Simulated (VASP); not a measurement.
# NaTeRh (P3m1) in VASP: further runs

The runs below take NaTeRh through relaxation of cell and atoms, electron localisation function, with PBEsol, TPSS+D4, PBE.

Everything below comes from runs of VASP 6.6.1. Logs are shortened: lines on timing, memory, paths and dates and some standing lists are left out, and cuts for length are marked.

## Step 1: The crystal as given

Symmetry: P3m1, No. 156, trigonal system. The conventional cell has a = 3.645 Å, b = 3.645 Å, c = 5.054 Å, α = 90.00°, β = 90.00°, γ = 120.00°. Na (site symmetry 3m) is surrounded by 3 Te at 2.39 Å. Te (site symmetry 3m) is surrounded by 3 Na at 2.39 Å and 3 Rh at 2.49 Å. Rh (site symmetry 3m) is surrounded by 3 Te at 2.49 Å.

The cell was built by a generator and needn't be a form met in nature.

## Step 2: Relaxation of cell and atoms, PBEsol

Input file INCAR:

```
PREC     = Accurate       # precision mode
ENCUT    = 600            # plane-wave cutoff, eV
EDIFF    = 1E-6           # SCF threshold, eV
ISMEAR   = 1              # smearing method
SIGMA    = 0.1            # smearing width, eV
LREAL    = F              # projectors in reciprocal space
LASPH    = T              # aspherical terms in the spheres
NELM     = 80             # most SCF steps
ALGO     = Normal         # electronic algorithm
ISIF     = 3              # what is computed and relaxed
LWAVE    = F              # write WAVECAR
LCHARG   = F              # write CHGCAR
GGA      = PS             # functional
IBRION   = 2              # ionic algorithm
NSW      = 40             # ionic steps
EDIFFG   = -0.01          # ionic threshold
```

Input file KPOINTS:

```
Automatic mesh
0
Gamma
  8 8 5
```

Input file POSCAR:

```
NaTeRh
1.0
    3.6453723400      0.0000000000      0.0000000000
   -1.8226861700      3.1569850600      0.0000000000
    0.0000000000      0.0000000000      5.0541131300
Na Te Rh
1 1 1
Direct
    0.3333333300      0.6666666700      0.2378226800
    0.0000000000      0.0000000000      0.0128676500
    0.6666666700      0.3333333300      0.7493096600
```

Potentials or basis: VASP PAW PBE potentials, release 64 (Na_pv, Te, Rh_pv).

The run is started by

```console
> cat potpaw_PBE.64/Na_pv/POTCAR potpaw_PBE.64/Te/POTCAR potpaw_PBE.64/Rh_pv/POTCAR > POTCAR
> mpirun -np 1 vasp_std > vasp.out
```

OUTCAR:

```text
PREC = Accurate
   ENCUT = 600
   EDIFF = 1E-6
   ISMEAR = 1
   LREAL = F
   LASPH = T
   NELM = 80
   ISIF = 3
   GGA = PS
   IBRION = 2
   NSW = 40
   EDIFFG = -0.01

 ion  position               nearest neighbor table
   1  0.333  0.667  0.238-   2 2.39   2 2.39   2 2.39
   2  0.000  0.000  0.013-   1 2.39   1 2.39   1 2.39   3 2.49   3 2.49   3 2.49
   3  0.667  0.333  0.749-   2 2.49   2 2.49   2 2.49

  LATTYP: Found a hexagonal cell.
 ALAT       =     3.6453723400
 C/A-ratio  =     1.3864463376

  Lattice vectors:

 A1 = (   3.6453723400,   0.0000000000,   0.0000000000)
 A2 = (  -1.8226861700,   3.1569850600,   0.0000000000)
 A3 = (   0.0000000000,   0.0000000000,   5.0541131300)

Analysis of symmetry for initial positions (statically):
=====================================================================
 Subroutine PRICEL returns:
 Original cell was already a primitive cell.

 Routine SETGRP: Setting up the symmetry group for a
 hexagonal supercell.

 Subroutine GETGRP returns: Found  6 space group operations
 (whereof  6 operations were pure point group operations)
 out of a pool of 24 trial point group operations.

The static configuration has the point symmetry C_3v.

Analysis of symmetry for dynamics (positions and initial velocities):
=====================================================================
 Subroutine PRICEL returns:
 Original cell was already a primitive cell.

 Routine SETGRP: Setting up the symmetry group for a
 hexagonal supercell.

 Subroutine GETGRP returns: Found  6 space group operations
 (whereof  6 operations were pure point group operations)
 out of a pool of 24 trial point group operations.

The dynamic configuration has the point symmetry C_3v.

 Subroutine INISYM returns: Found  6 space group operations
 (whereof  6 operations are pure point group operations),
 and found     1 'primitive' translations

----------------------------------------------------------------------------------------

                                     Primitive cell

  volume of cell :      58.1647

  direct lattice vectors                    reciprocal lattice vectors
     3.645372340  0.000000000  0.000000000     0.274320400  0.158378957  0.000000000
    -1.822686170  3.156985060  0.000000000     0.000000000  0.316757913  0.000000000
     0.000000000  0.000000000  5.054113130     0.000000000  0.000000000  0.197858650

  length of vectors
     3.645372340  3.645372346  5.054113130     0.316757914  0.316757913  0.197858650

  position of ions in fractional coordinates (direct lattice)
     0.333333330  0.666666670  0.237822680
     0.000000000  0.000000000  0.012867650
     0.666666670  0.333333330  0.749309660

  ion indices of the primitive-cell ions
   primitive index   ion index
                 1           1
                 2           2
                 3           3

----------------------------------------------------------------------------------------

 KPOINTS: Automatic mesh

Automatic generation of k-mesh.
 Grid dimensions read from file:
 generate k-points for:    8    8    5

 Generating k-lattice:

  Cartesian coordinates                     Fractional coordinates (reciprocal lattice)
     0.034290050  0.019797370  0.000000000     0.125000000  0.000000000  0.000000000
     0.000000000  0.039594739  0.000000000     0.000000000  0.125000000  0.000000000
     0.000000000  0.000000000  0.039571730     0.000000000  0.000000000  0.200000000

  Length of vectors
     0.039594739  0.039594739  0.039571730

  Shift w.r.t. Gamma in fractional coordinates (k-lattice)
     0.000000000  0.000000000  0.000000000

 Subroutine IBZKPT returns following result:
 ===========================================

 Found     40 irreducible k-points:

 Following reciprocal coordinates:
            Coordinates               Weight
  0.000000  0.000000  0.000000      1.000000
  0.125000  0.000000  0.000000      6.000000
  0.250000  0.000000  0.000000      6.000000
  0.375000  0.000000  0.000000      6.000000
  0.500000  0.000000  0.000000      3.000000
  0.125000  0.125000  0.000000      6.000000
[... 16 lines left out ...]
 -0.125000  0.500000  0.200000     12.000000
  0.250000  0.250000  0.200000     12.000000
 [... further k-points ...]
   k-points           NKPTS =     40   k-points in BZ     NKDIM =     40   number of bands    NBANDS=     18
   number of dos      NEDOS =    301   number of ions     NIONS =      3
   total plane-waves  NPLWV =  36000
   dimension x,y,z NGX =    30 NGY =   30 NGZ =   40
   dimension x,y,z NGXF=    60 NGYF=   60 NGZF=   80
   ions per type =               1   1   1
   NGX,Y,Z   is equivalent  to a cutoff of  13.68, 13.68, 13.16 a.u.
   NGXF,Y,Z  is equivalent  to a cutoff of  27.36, 27.36, 26.31 a.u.
 SYSTEM =  unknown system
   PREC   = accura    normal or accurate (medium, high low for compatibility)
   ISTART =      0    job   : 0-new  1-cont  2-samecut
   ICHARG =      2    charge: 1-file 2-atom 10-const
   ISPIN  =      1    spin polarized calculation?
   LNONCOLLINEAR =      F non collinear calculations
   LSORBIT =      F    spin-orbit coupling
   LASPH  =      T    aspherical Exc in radial PAW
   ENCUT  =  600.0 eV  44.10 Ry    6.64 a.u.   7.28  7.28 10.09*2*pi/ulx,y,z
   NELM   =     80;   NELMIN=  2; NELMDL= -5     # of ELM steps
   EDIFF  = 0.1E-05   stopping-criterion for ELM
   LREAL  =      F    real-space projection
   EDIFFG = -.1E-01   stopping-criterion for IOM
   NSW    =     40    number of steps for IOM
   IBRION =      2    ionic relax: 0-MD 1-quasi-New 2-CG
   NFREE  =      1    steps in history (QN), initial steepest desc. (CG)
   ISIF   =      3    stress and relaxation
   ISYM   =      2    0-nonsym 1-usesym 2-fastsym
   POTIM  = 0.5000    time-step for ionic-motion
   TEBEG  =    0.0;   TEEND  =   0.0 temperature during run
   PSTRESS=    0.0 pullay stress
   NELECT =      28.0000    total number of electrons
   NUPDOWN=      -1.0000    fix difference up-down
   EMIN   =  10.00;   EMAX   =-10.00  energy-range for DOS
   EFERMI =   0.00;   METHOD = LEGACY
   ISMEAR =     1;   SIGMA  =   0.10  broadening in eV -4-tet -1-fermi 0-gaus
   EFERMI_NEDOS =   21; number of points for ismear=-14 and -15
   IALGO  =     38    algorithm
   IMIX   =      4    mixing-type and parameters
     AMIX     =   0.40;   BMIX     =  1.00
     AMIX_MAG =   1.60;   BMIX_MAG =  1.00
  volume/ion in A,a.u.               =      19.39       130.84
  Fermi-wavevector in a.u.,A,eV,Ry     =   1.283043  2.424599 22.397885  1.646198
  Thomas-Fermi vector in A             =   2.415319
   LORBIT       =      0    0 simple, 1 ext, 2 COOP (PROOUT), +10 PAW based schemes
   GGA     = PS    functional components
   LHFCALC =     F    Hartree Fock is set to
   AEXX    =    0.0000 exact exchange contribution
   IVDW    =     0    specifies the selected vdW correction
   LEPSILON=     F    determine dielectric tensor
   LRPA    =     F    only Hartree local field effects (RPA)
 conjugate gradient relaxation of ions
 non-spin polarized calculation
 Methfessel and Paxton  Order N= 1 SIGMA  =   0.10
  energy-cutoff  :      600.00
  volume of cell :       58.16
 maximum number of plane-waves:      1952
 NGX is ok and might be reduce to    30
   NGX = 15   NGY = 15   NGZ = 21

--------------------------------------- Ionic step        1  -------------------------------------------

 number of electron      27.9999993 magnetization

 Free energy of the ion-electron system (eV)
  ---------------------------------------------------
  ext. energy  EPLUGINS =         0.00000000
  ---------------------------------------------------
  free energy    TOTEN  =       -10.68883877 eV

  energy without entropy =      -10.68855521  energy(sigma->0) =      -10.68874425

 E-fermi :   7.8545     XC(G=0): -10.6734

 val. band max:        7.8506339515   @ k =   0.2500   0.2500   0.4000
 cond. band min:       7.8689580168   @ k =   0.1250   0.0000   0.2000
 fundamental gap:      0.0183240654
 Fermi energy:         7.8544816130

 k-point     1 :       0.0000    0.0000    0.0000
  band No.  band energies     occupation
      1     -38.5304      2.00000
      2     -38.5304      2.00000
      3     -38.4790      2.00000
      4     -17.2416      2.00000
      5     -17.2416      2.00000
      6     -17.1998      2.00000
[... 1100 lines left out ...]
      4     -19.7093      2.00000
      5     -19.7060      2.00000
      6     -19.6983      2.00000
[... 10 lines left out ...]
     17       8.8930      0.00000
     18       9.4691      0.00000

 [... further k-points ...]

[... ionic steps 4 to 37 ...]

--------------------------------------- Ionic step       38  -------------------------------------------

 number of electron      27.9999980 magnetization

------------------------ aborting loop because EDIFF is reached ----------------------------------------

  FORCE on cell =-STRESS in cart. coord.  units (eV):
  Direction    XX          YY          ZZ          XY          YZ          ZX
  --------------------------------------------------------------------------------------
  -------------------------------------------------------------------------------------
  Total       -0.0015781     -0.0015781     -0.0240862     -0.0000000      0.0000000     -0.0000000
  in kB       -0.0362491     -0.0362491     -0.5532447     -0.0000000      0.0000000     -0.0000000
  external PRESSURE =      -0.2085809 kB  Pullay stress =       0.0000000 kB
[... 59 lines left out ...]
  energy  without entropy=      -13.6833515115  energy(sigma->0) =      -13.68315705

--------------------------------------- Ionic step       40  -------------------------------------------

 number of electron      27.9999980 magnetization

 Free energy of the ion-electron system (eV)
  ---------------------------------------------------
  ext. energy  EPLUGINS =         0.00000000
  ---------------------------------------------------
  free energy    TOTEN  =       -13.68307522 eV

  energy without entropy =      -13.68336741  energy(sigma->0) =      -13.68317262

 E-fermi :   5.1551     XC(G=0):  -9.8065

 val. band max:        5.1525011640   @ k =  -0.1250   0.3750   0.2000
 cond. band min:       5.1756260752   @ k =  -0.1250   0.3750   0.4000
 fundamental gap:      0.0231249112
 Fermi energy:         5.1550944689

 k-point     1 :       0.0000    0.0000    0.0000
  band No.  band energies     occupation
      1     -40.4520      2.00000
      2     -40.4520      2.00000
      3     -40.0254      2.00000
      4     -18.2302      2.00000
      5     -18.2181      2.00000
      6     -18.2181      2.00000
[... 525 lines left out ...]
  FREE ENERGIE OF THE ION-ELECTRON SYSTEM (eV)
  ---------------------------------------------------
  free  energy   TOTEN  =       -13.6830752236 eV

  energy  without entropy=      -13.6833674087  energy(sigma->0) =      -13.68317262

 reached required accuracy - stopping structural energy minimisation
```

Wall time 19 min (1 thread of Intel Xeon Platinum 8559C (Emerald Rapids), shared host); peak memory 0.22 GiB.

Results:

```
Free energy                            : -13.6831 eV
Relaxed volume                         : 23.25 Å³/atom
Relaxed cell                           : a = 4.351 Å, b = 4.351 Å, c = 4.255 Å, α = 90.00°, β = 90.00°, γ = 120.00°
Space group after relaxing (to 0.05 Å) : P-6m2 (No. 187)
Energy gained by relaxing              : 998.1 meV/atom
Ionic steps                            : 40
Pressure after relaxing                : 0.0 GPa
Largest force after relaxing           : 0.007 eV/Å
Band gap on the k mesh                 : none (metal or under the smearing width)
```

Forces on the atoms (eV/Å):
```
Na   0.000  0.000 -0.002
Te   0.000  0.000 -0.005
Rh   0.000  0.000  0.007
```

Step by step:
| step | energy change (eV) | largest force (eV/Å) | pressure (GPa) | volume (Å³) |
| --- | --- | --- | --- | --- |
| 1 | 0.0000 | 4.7776 | 23.86 | 58.16 |
| 2 | -1.9150 | 2.6261 | -7.03 | 85.84 |
| 3 | -1.9912 | 2.8319 | -4.25 | 78.71 |
| 4 | -2.5432 | 1.3464 | -0.24 | 75.31 |
| 5 | -2.6339 | 0.6750 | 3.89 | 73.14 |
| 6 | -2.7624 | 0.3256 | -0.55 | 78.07 |
| 7 | -2.7667 | 0.2722 | -1.38 | 79.19 |
| 8 | -2.7968 | 0.2117 | -0.72 | 77.87 |
| 9 | -2.8401 | 0.0584 | 1.71 | 73.88 |
| 10 | -2.8516 | 0.1182 | 1.35 | 73.84 |
| 11 | -2.8731 | 0.4155 | 0.16 | 73.65 |
| 12 | -2.8744 | 0.4969 | -0.25 | 73.55 |
| 13 | -2.8746 | 0.4766 | -0.13 | 73.58 |
| 14 | -2.8815 | 0.4922 | -0.31 | 73.48 |
| 15 | -2.8974 | 0.4849 | -0.88 | 73.16 |
| 16 | -2.8979 | 0.4662 | -2.10 | 72.42 |
| 17 | -2.9031 | 0.4580 | -1.41 | 72.83 |
| 18 | -2.9150 | 0.4368 | -0.99 | 72.06 |
| 19 | -2.9322 | 0.4819 | 0.14 | 70.11 |
| 20 | -2.9338 | 0.5011 | 0.67 | 69.28 |
| 21 | -2.9442 | 0.4586 | 0.34 | 69.26 |
| 22 | -2.9618 | 0.3351 | -0.60 | 69.19 |
| 23 | -2.9632 | 0.3094 | -0.94 | 69.16 |
| 24 | -2.9753 | 0.2812 | 0.18 | 68.00 |
| 25 | -2.9765 | 0.2661 | 0.71 | 67.51 |
| 26 | -2.9835 | 0.2027 | 0.29 | 67.88 |
| 27 | -2.9871 | 0.1289 | -0.22 | 68.39 |
| 28 | -2.9895 | 0.1041 | 0.35 | 68.16 |
| 29 | -2.9896 | 0.0981 | 0.50 | 68.10 |
| 30 | -2.9915 | 0.0706 | 0.23 | 68.56 |
| 31 | -2.9923 | 0.0733 | -0.05 | 69.04 |
| 32 | -2.9929 | 0.0648 | 0.08 | 69.08 |
| 33 | -2.9933 | 0.0533 | 0.26 | 69.13 |
| 34 | -2.9937 | 0.0430 | 0.10 | 69.36 |
| 35 | -2.9940 | 0.0328 | -0.11 | 69.68 |
| 36 | -2.9941 | 0.0271 | -0.06 | 69.70 |
| 37 | -2.9942 | 0.0196 | 0.01 | 69.74 |
| 38 | -2.9942 | 0.0157 | -0.02 | 69.75 |
| 39 | -2.9942 | 0.0084 | -0.08 | 69.79 |
| 40 | -2.9942 | 0.0073 | -0.04 | 69.76 |

Final structure:
```xyz
3
Lattice="4.3512 0.0000 0.0000 -2.1756 3.7682 0.0000 0.0000 0.0000 4.2547" Properties=species:S:1:pos:R:3 pbc="T T T"
Na    0.0000    2.5122    1.4193
Te    0.0000    0.0000    3.5470
Rh    2.1756    1.2561    3.5431
```

Caveat: the volume moved by over 15 % at a fixed basis, so the end points are rough; the PAW data sets were made with another functional, which shifts forces and pressure a little.

(Continued in part 2 of 2.)
